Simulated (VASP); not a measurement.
# Zn12O (a cell with a defect) in VASP: further runs

Runs on Zn12O (a cell with a defect). Level: PBEsol. Tasks: single point, molecular dynamics.

Program: VASP 6.6.1. These are calculated values, not measurements. Logs are shortened: lines on timing, memory, paths and dates and some standing lists are left out, and cuts for length are marked.

### Step 1. The cell of the first run

The cell holds a defect, 13 atoms: a = 5.320 Å, b = 7.980 Å, c = 4.937 Å, α = 90.00°, β = 90.00°, γ = 120.00°.

### Step 2. Single point, PBEsol

The input, INCAR:

```
SYSTEM = Zn12O
  PREC = Accurate
  ENCUT = 520
  EDIFF = 1E-6
  ISMEAR = -1
  SIGMA = 0.15
  LREAL = .FALSE.
  LASPH = .TRUE.
  NELM = 80
  ALGO = Normal
  ISIF = 2
  LWAVE = .FALSE.
  LCHARG = .FALSE.
  GGA = PS
  NBANDS = 87
```

The input, KPOINTS:

```
Automatic mesh
0
G
  2 2 2
  0 0 0
```

The input, POSCAR:

```
Zn12O
1.0
    5.3200000000      0.0000000000      0.0000000000
   -3.9900000000      6.9108830000      0.0000000000
    0.0000000000      0.0000000000      4.9369600000
Zn O
12 1
Direct
    0.0153753204      0.0379690989     -0.1236996046
    0.1752980380      0.2335302160      0.4781890070
   -0.0356683718      0.3159509429      0.0290057039
    0.1900262785      0.5333182460      0.6331629181
   -0.0275773302      0.6371400008     -0.0256433109
    0.0733715420      0.8344953894      0.5271665154
    0.4959430553      0.0318338481     -0.0742967332
    0.6953369074      0.2071660018      0.5001863495
    0.4876346866      0.3456432412      0.0559048483
    0.6623386782      0.4988074606      0.5203404524
    0.5950403640      0.7215575781      0.0345759334
    0.6638248237      0.8983077850      0.4791004991
    0.2806907192      0.8095926382      0.2024525214
```

Potentials or basis: VASP PAW PBE potentials, release 64 (Zn, O).

Started as:

```sh
$ cat potpaw_PBE.64/Zn/POTCAR potpaw_PBE.64/O/POTCAR > POTCAR
$ mpirun -np 1 vasp_std > vasp.out
```

OUTCAR:

```text
SYSTEM = Zn12O
   PREC = Accurate
   ENCUT = 520
   EDIFF = 1E-6
   ISMEAR = -1
   LREAL = .FALSE.
   LASPH = .TRUE.
   NELM = 80
   ISIF = 2
   GGA = PS

 ion  position               nearest neighbor table
   1  0.015  0.038  0.876-   2 2.39   3 2.48   6 2.49  11 2.52  12 2.55   7 2.59   9 2.64   7 2.75

   2  0.175  0.234  0.478-   1 2.39  10 2.40   8 2.46   4 2.48   9 2.53  12 2.70   3 2.71   8 2.88
                             6 2.96
   3  0.964  0.316  0.029-   7 2.44   1 2.48   4 2.49   5 2.56   8 2.64   9 2.67   9 2.68   2 2.71
                             8 2.89
   4  0.190  0.533  0.633-   5 2.41   2 2.48   3 2.49   8 2.70  10 2.72  10 2.74  11 2.75   6 2.82
                            12 2.84
   5  0.972  0.637  0.974-  13 1.90   4 2.41  11 2.43   9 2.50   3 2.56   6 2.61  10 2.67   7 2.99
                            11 3.05
   6  0.073  0.834  0.527-  13 2.01  10 2.47  12 2.48   1 2.49   5 2.61   7 2.80   4 2.82  12 2.93
                             2 2.96
   7  0.496  0.032  0.926-  13 2.07   3 2.44   8 2.45   1 2.59   9 2.61   1 2.75  12 2.78   6 2.80
                            11 2.83   5 2.99
   8  0.695  0.207  0.500-  12 2.39  10 2.42   7 2.45   2 2.46   3 2.64   4 2.70   2 2.88   3 2.89
                             9 2.91
   9  0.488  0.346  0.056-   5 2.50   2 2.53  10 2.55   7 2.61   1 2.64   3 2.67   3 2.68  11 2.76
                            10 2.87   8 2.91
  10  0.662  0.499  0.520-   2 2.40   8 2.42   6 2.47   9 2.55   5 2.67   4 2.72   4 2.74   9 2.87

  11  0.595  0.722  0.035-  13 2.27   5 2.43   1 2.52  12 2.53   4 2.75   9 2.76   7 2.83  12 3.02
                             5 3.05
  12  0.664  0.898  0.479-  13 2.25   8 2.39   6 2.48  11 2.53   1 2.55   2 2.70   7 2.78   4 2.84
                             6 2.93  11 3.02
  13  0.281  0.810  0.202-   5 1.90   6 2.01   7 2.07  12 2.25  11 2.27

  LATTYP: Found a simple monoclinic cell.
 ALAT       =     5.3200000000
 B/A-ratio  =     0.9280000000
 C/A-ratio  =     1.3228757068
 COS(beta)  =    -0.1889822292

  Lattice vectors:

 A1 = (   5.3200000000,   0.0000000000,   0.0000000000)
 A2 = (   0.0000000000,   0.0000000000,   4.9369600000)
 A3 = (  -1.3300000000,  -6.9108830000,   0.0000000000)

Analysis of symmetry for initial positions (statically):
=====================================================================
 Subroutine PRICEL returns:
 Original cell was already a primitive cell.

 Routine SETGRP: Setting up the symmetry group for a
 simple monoclinic supercell.

 Subroutine GETGRP returns: Found  1 space group operations
 (whereof  1 operations were pure point group operations)
 out of a pool of  4 trial point group operations.

The static configuration has the point symmetry C_1 .

Analysis of symmetry for dynamics (positions and initial velocities):
=====================================================================
 Subroutine PRICEL returns:
 Original cell was already a primitive cell.

 Routine SETGRP: Setting up the symmetry group for a
 simple monoclinic supercell.

 Subroutine GETGRP returns: Found  1 space group operations
 (whereof  1 operations were pure point group operations)
 out of a pool of  4 trial point group operations.

The dynamic configuration has the point symmetry C_1 .

 Subroutine INISYM returns: Found  1 space group operations
 (whereof  1 operations are pure point group operations),
 and found     1 'primitive' translations

----------------------------------------------------------------------------------------

                                     Primitive cell

  volume of cell :     181.5118

  direct lattice vectors                    reciprocal lattice vectors
     5.320000000  0.000000000  0.000000000     0.187969925  0.108524482  0.000000000
    -3.990000000  6.910883000  0.000000000     0.000000000  0.144699310  0.000000000
     0.000000000  0.000000000  4.936960000     0.000000000  0.000000000  0.202553798

  length of vectors
     5.320000000  7.980000241  4.936960000     0.217048971  0.144699310  0.202553798

  position of ions in fractional coordinates (direct lattice)
     0.015375320  0.037969099  0.876300395
     0.175298038  0.233530216  0.478189007
     0.964331628  0.315950943  0.029005704
[... 34 lines left out ...]

 Generating k-lattice:

  Cartesian coordinates                     Fractional coordinates (reciprocal lattice)
     0.093984962  0.054262241  0.000000000     0.500000000  0.000000000  0.000000000
     0.000000000  0.072349655  0.000000000     0.000000000  0.500000000  0.000000000
     0.000000000  0.000000000  0.101276899     0.000000000  0.000000000  0.500000000

  Length of vectors
     0.108524486  0.072349655  0.101276899

  Shift w.r.t. Gamma in fractional coordinates (k-lattice)
     0.000000000  0.000000000  0.000000000

 Subroutine IBZKPT returns following result:
 ===========================================

 Found      8 irreducible k-points:

 Following reciprocal coordinates:
            Coordinates               Weight
  0.000000  0.000000  0.000000      1.000000
  0.500000  0.000000  0.000000      1.000000
  0.000000  0.500000  0.000000      1.000000
  0.500000  0.500000  0.000000      1.000000
  0.000000  0.000000  0.500000      1.000000
  0.500000  0.000000  0.500000      1.000000
  0.000000  0.500000  0.500000      1.000000
  0.500000  0.500000  0.500000      1.000000
   k-points           NKPTS =      8   k-points in BZ     NKDIM =      8   number of bands    NBANDS=     87
   number of dos      NEDOS =    301   number of ions     NIONS =     13
   total plane-waves  NPLWV =  96000
   dimension x,y,z NGX =    40 NGY =   60 NGZ =   40
   dimension x,y,z NGXF=    80 NGYF=  120 NGZF=   80
   ions per type =              12   1
   NGX,Y,Z   is equivalent  to a cutoff of  12.50, 12.50, 13.47 a.u.
   NGXF,Y,Z  is equivalent  to a cutoff of  25.00, 25.00, 26.94 a.u.
 SYSTEM =  Zn12O
   PREC   = accura    normal or accurate (medium, high low for compatibility)
   ISTART =      0    job   : 0-new  1-cont  2-samecut
   ICHARG =      2    charge: 1-file 2-atom 10-const
   ISPIN  =      1    spin polarized calculation?
   LNONCOLLINEAR =      F non collinear calculations
   LSORBIT =      F    spin-orbit coupling
   LASPH  =      T    aspherical Exc in radial PAW
   ENCUT  =  520.0 eV  38.22 Ry    6.18 a.u.   9.89 14.84  9.18*2*pi/ulx,y,z
   NELM   =     80;   NELMIN=  2; NELMDL= -5     # of ELM steps
   EDIFF  = 0.1E-05   stopping-criterion for ELM
   LREAL  =      F    real-space projection
   EDIFFG = 0.1E-04   stopping-criterion for IOM
   NSW    =      0    number of steps for IOM
   IBRION =     -1    ionic relax: 0-MD 1-quasi-New 2-CG
   NFREE  =      0    steps in history (QN), initial steepest desc. (CG)
   ISIF   =      2    stress and relaxation
   ISYM   =      2    0-nonsym 1-usesym 2-fastsym
   POTIM  = 0.5000    time-step for ionic-motion
   TEBEG  =    0.0;   TEEND  =   0.0 temperature during run
   PSTRESS=    0.0 pullay stress
   NELECT =     150.0000    total number of electrons
   NUPDOWN=      -1.0000    fix difference up-down
   EMIN   =  10.00;   EMAX   =-10.00  energy-range for DOS
   EFERMI =   0.00;   METHOD = LEGACY
   ISMEAR =    -1;   SIGMA  =   0.15  broadening in eV -4-tet -1-fermi 0-gaus
   EFERMI_NEDOS =   21; number of points for ismear=-14 and -15
   IALGO  =     38    algorithm
   IMIX   =      4    mixing-type and parameters
     AMIX     =   0.40;   BMIX     =  1.00
     AMIX_MAG =   1.60;   BMIX_MAG =  1.00
  volume/ion in A,a.u.               =      13.96        94.22
  Fermi-wavevector in a.u.,A,eV,Ry     =   1.536280  2.903148 32.111867  2.360156
  Thomas-Fermi vector in A             =   2.642951
   LORBIT       =      0    0 simple, 1 ext, 2 COOP (PROOUT), +10 PAW based schemes
   GGA     = PS    functional components
   LHFCALC =     F    Hartree Fock is set to
   AEXX    =    0.0000 exact exchange contribution
   IVDW    =     0    specifies the selected vdW correction
   LEPSILON=     F    determine dielectric tensor
   LRPA    =     F    only Hartree local field effects (RPA)
 non-spin polarized calculation
  energy-cutoff  :      520.00
  volume of cell :      181.51
 maximum number of plane-waves:      4912
 NGX is ok and might be reduce to    40
   NGX = 19   NGY = 29   NGZ = 19

 number of electron     150.0000006 magnetization

 Free energy of the ion-electron system (eV)
  ---------------------------------------------------
  ext. energy  EPLUGINS =         0.00000000
  ---------------------------------------------------
  free energy    TOTEN  =       -24.66154613 eV

  energy without entropy =      -24.46178385  energy(sigma->0) =      -24.56166499

 E-fermi :   3.0153     XC(G=0): -11.8913

 val. band max:        2.8345629511   @ k =   0.0000   0.5000   0.0000
 cond. band min:       3.0986923944   @ k =   0.5000   0.5000   0.5000
 fundamental gap:      0.2641294433
 Fermi energy:         3.0153231261

 k-point     1 :       0.0000    0.0000    0.0000
  band No.  band energies     occupation
      1     -16.0388      2.00000
      2      -7.1682      2.00000
      3      -5.6155      2.00000
      4      -5.5106      2.00000
      5      -5.4241      2.00000
      6      -5.3761      2.00000
[... 709 lines left out ...]
     86       8.9070      0.00000
     87       9.1843      0.00000

------------------------ aborting loop because EDIFF is reached ----------------------------------------

  FORCE on cell =-STRESS in cart. coord.  units (eV):
  Direction    XX          YY          ZZ          XY          YZ          ZX
  --------------------------------------------------------------------------------------
  -------------------------------------------------------------------------------------
  Total        6.0979913      5.6490411     10.2191162      1.7798841      0.8692723     -1.3626425
  in kB       53.8260615     49.8632449     90.2026170     15.7107717      7.6729376    -12.0278428
  external PRESSURE =      64.6306411 kB  Pullay stress =       0.0000000 kB

 VOLUME and BASIS-vectors are now :
 -----------------------------------------------------------------------------
  energy-cutoff  :      520.00
  volume of cell :      181.51
      direct lattice vectors                 reciprocal lattice vectors
     5.320000000  0.000000000  0.000000000     0.187969925  0.108524482  0.000000000
    -3.990000000  6.910883000  0.000000000     0.000000000  0.144699310  0.000000000
     0.000000000  0.000000000  4.936960000     0.000000000  0.000000000  0.202553798

 POSITION                                       TOTAL-FORCE (eV/Angst)
 -----------------------------------------------------------------------------------
     -0.06970      0.26240      4.32626         0.013609     -0.132651      0.773819
      0.00080      1.61390      2.36080         0.282089     -0.308200     -0.648356
      3.86960      2.18350      0.14320         0.215007      0.250998      0.531075
     -1.11700      3.68570      3.12590         0.471697      0.224405     -0.450568
      2.63110      4.40320      4.81036        -0.329377     -0.509763     -0.139951
     -2.93930      5.76710      2.60260         0.624038      0.486111     -0.286049
      2.51140      0.22000      4.57016        -0.192202     -0.611222      0.328687
      2.87260      1.43170      2.46940        -0.580778      0.572522     -0.306182
      1.21510      2.38870      0.27600        -0.113123     -0.122875     -0.481817
      1.53340      3.44720      2.56890        -0.281303      0.676071      0.365179
      0.28660      4.98660      0.17070        -0.598816     -0.663214     -0.233440
     -0.05270      6.20810      2.36530        -0.217358     -0.673111      0.154407
     -1.73700      5.59500      0.99950         0.706519      0.810929      0.393197
 -----------------------------------------------------------------------------------
    total drift:                               -0.000739     -0.000251      0.000275

  FREE ENERGIE OF THE ION-ELECTRON SYSTEM (eV)
  ---------------------------------------------------
  free  energy   TOTEN  =       -24.6615461255 eV

  energy  without entropy=      -24.4617838481  energy(sigma->0) =      -24.56166499
```

Wall time 2.9 min (1 thread of Intel Xeon Platinum 8259CL at 2.50GHz (Skylake/Cascade Lake), shared host); peak memory 0.33 GiB.

Results:

* Free energy: -24.6615 eV
* Pressure: 6.5 GPa
* Largest force: 1.145 eV/Å
* Band gap on the k mesh: zero (bands 75 and 76 overlap by 1.58 eV)

Forces on the atoms (eV/Å):
```
Zn   0.014 -0.133  0.774
Zn   0.282 -0.308 -0.648
Zn   0.215  0.251  0.531
Zn   0.472  0.224 -0.451
Zn  -0.329 -0.510 -0.140
Zn   0.624  0.486 -0.286
Zn  -0.192 -0.611  0.329
Zn  -0.581  0.573 -0.306
Zn  -0.113 -0.123 -0.482
Zn  -0.281  0.676  0.365
Zn  -0.599 -0.663 -0.233
Zn  -0.217 -0.673  0.154
O    0.707  0.811  0.393
```

Caveat: the k points lie up to 0.64 Å⁻¹ apart, too coarse for converged energies and pressures of a metal; the PAW data sets were made with another functional, which shifts forces and pressure a little.

[end of part 1 of 2]
